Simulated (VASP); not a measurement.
Input of a VASP 6.6.1 run:

Contents of POSCAR:

```
YSb
1.0
    3.8024323679      0.0000000000      0.0000000000
    0.0000000000      3.8024323679      0.0000000000
    0.0000000000      0.0000000000      3.8024323679
Y Sb
1 1
Direct
    0.0000000000      0.0000000000      0.0000000000
    0.5000000000      0.5000000000      0.5000000000
```

The input INCAR.step1:

```
SYSTEM = YSb
PREC = Accurate ; ENCUT = 520
EDIFF = 1E-5 ; ISMEAR = -1
SIGMA = 0.02 ; LREAL = .False.
LASPH = .True. ; NELM = 100
ALGO = Normal ; ISIF = 2
LWAVE = .True. ; LCHARG = .False.
NBANDS = 15 ; GGA = PE
```

Contents of INCAR.step2:

```
SYSTEM = YSb
PREC = Accurate ; ENCUT = 520
EDIFF = 1E-7 ; ISMEAR = -1
SIGMA = 0.02 ; LREAL = .False.
LASPH = .True. ; NELM = 100
ALGO = Normal ; ISIF = 2
LWAVE = .False. ; LCHARG = .False.
GGA = PE ; LHFCALC = .True.
HFSCREEN = 0.2079 ; PRECFOCK = Normal
NBANDS = 15 ; ISTART = 1
```

The input KPOINTS:

```
Automatic mesh
0
Gamma
  4 4 4
  0 0 0
```

Potentials or basis: VASP PAW PBE potentials, release 64 (Y_sv, Sb).

Launch:

```console
$ cat potpaw_PBE.64/Y_sv/POTCAR potpaw_PBE.64/Sb/POTCAR > POTCAR
$ cp INCAR.step1 INCAR
$ mpirun -np 1 vasp_std > vasp.out
$ cp INCAR.step2 INCAR
$ mpirun -np 1 vasp_std > vasp.out
```

(1) Estimate the band gap on the k mesh.

(2) What does it give for the pressure?

## Answers

(1) none (metal or under the smearing width).

(2) -0.9 GPa.

Caveat: the k mesh is coarse (spacing up to 0.41 Å⁻¹), so the values aren't converged, least of all with exact exchange; the PAW data sets were made with another functional, which shifts forces and pressure a little.

The HSE06 single point behind this (2 atoms in its input) took 9.7 min on one MPI rank of AMD EPYC 9R45 (Zen 5). The host was shared with other jobs, which can slow a run.
